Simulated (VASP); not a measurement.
Output of a VASP run:

**OSZICAR**
```
       N       E                     dE             d eps       ncg     rms          rms(c)
DAV:   1     0.654846223747E+02    0.65485E+02   -0.99671E+03  2016   0.157E+03
DAV:   2    -0.176690083275E+02   -0.83154E+02   -0.76649E+02  2608   0.294E+02
DAV:   3    -0.214636647398E+02   -0.37947E+01   -0.37670E+01  2612   0.561E+01
DAV:   4    -0.215786264302E+02   -0.11496E+00   -0.11480E+00  2652   0.904E+00
DAV:   5    -0.215815835889E+02   -0.29572E-02   -0.29569E-02  2616   0.112E+00    0.414E+01
DAV:   6    -0.179958654502E+02    0.35857E+01   -0.16715E+01  2456   0.341E+01    0.398E+01
DAV:   7    -0.179100428164E+02    0.85823E-01   -0.12751E+00  2584   0.865E+00    0.283E+01
DAV:   8    -0.179157665648E+02   -0.57237E-02   -0.20257E-01  2560   0.451E+00    0.861E+00
DAV:   9    -0.179071912719E+02    0.85753E-02   -0.42024E-02  2660   0.167E+00    0.714E-01
DAV:  10    -0.179071666659E+02    0.24606E-04   -0.69855E-04  2412   0.284E-01    0.618E-01
DAV:  11    -0.179072311747E+02   -0.64509E-04   -0.10153E-03  2268   0.367E-01    0.927E-02
DAV:  12    -0.179072319259E+02   -0.75114E-06   -0.83619E-05  2292   0.101E-01    0.135E-01
DAV:  13    -0.179072311129E+02    0.81296E-06   -0.59618E-06  3008   0.242E-02
   1 F= -.13111602E+02 E0= -.13111598E+02  d E =-.131116E+02
```

OUTCAR:
```
------------------------ aborting loop because EDIFF is reached ----------------------------------------
  FORCE on cell =-STRESS in cart. coord.  units (eV):
  Direction    XX          YY          ZZ          XY          YZ          ZX
  --------------------------------------------------------------------------------------
  Total        4.7853344      4.7853344      4.7853344      0.0000000      0.0000000      0.0000000
  in kB      299.3559906    299.3559906    299.3559906      0.0000000      0.0000000      0.0000000
  external PRESSURE =      -0.6440094 kB  Pullay stress =     300.0000000 kB
  volume of cell :       25.61
      direct lattice vectors                 reciprocal lattice vectors
     0.000000000  2.339564242  2.339564242    -0.213715012  0.213715012  0.213715012
     2.339564242  0.000000000  2.339564242     0.213715012 -0.213715012  0.213715012
     2.339564242  2.339564242  0.000000000     0.213715012  0.213715012 -0.213715012
 POSITION                                       TOTAL-FORCE (eV/Angst)
 -----------------------------------------------------------------------------------
      0.00000      0.00000      0.00000        -0.000000      0.000000     -0.000000
      2.33956      2.33956      2.33956         0.000000     -0.000000      0.000000
 -----------------------------------------------------------------------------------
    total drift:                                0.000000      0.000000      0.000000
  FREE ENERGIE OF THE ION-ELECTRON SYSTEM (eV)
  ---------------------------------------------------
  free  energy   TOTEN  =       -17.9072311129 eV

  energy  without entropy=      -17.9072203629  energy(sigma->0) =      -17.90722753
  enthalpy is  TOTEN    =       -13.1116019474 eV   P V=        4.7956291655

 reached required accuracy - stopping structural energy minimisation
```
(Selected blocks of OUTCAR.)

POSCAR:
```
YN
1
    0.0000000000     2.3395642418     2.3395642418
    2.3395642418     0.0000000000     2.3395642418
    2.3395642418     2.3395642418     0.0000000000
Y N
1 1
Direct
  0.0000000000   0.0000000000   1.0000000000
  0.5000000000   0.5000000000   0.5000000000
```

Write an INCAR and KPOINTS that could have produced this output.

Several could match; the one computed here: the input of the run itself, PBE GGA, plane waves, VASP's PBE PAW potentials (set 64).

### INCAR
```
SYSTEM=YN
PREC=Accurate; ENCUT=620; LREAL=.FALSE.
LASPH=.TRUE.
EDIFF=1E-6; NELM=100; ALGO=Normal
LMAXMIX=4
ISMEAR=1; SIGMA=0.1
GGA=PE
IBRION=2; NSW=40; ISIF=3
EDIFFG=-0.02; PSTRESS=300
LWAVE=.FALSE.; LCHARG=.FALSE.
```

**KPOINTS**
```
K-points
0
G
 13 13 13
0 0 0
```

POTCAR, in this order: Y_sv N (PBE.64 set). Program: vasp_std.

The compound is YN in the rock salt structure. It was relaxed first under an external pressure of 30 GPa.
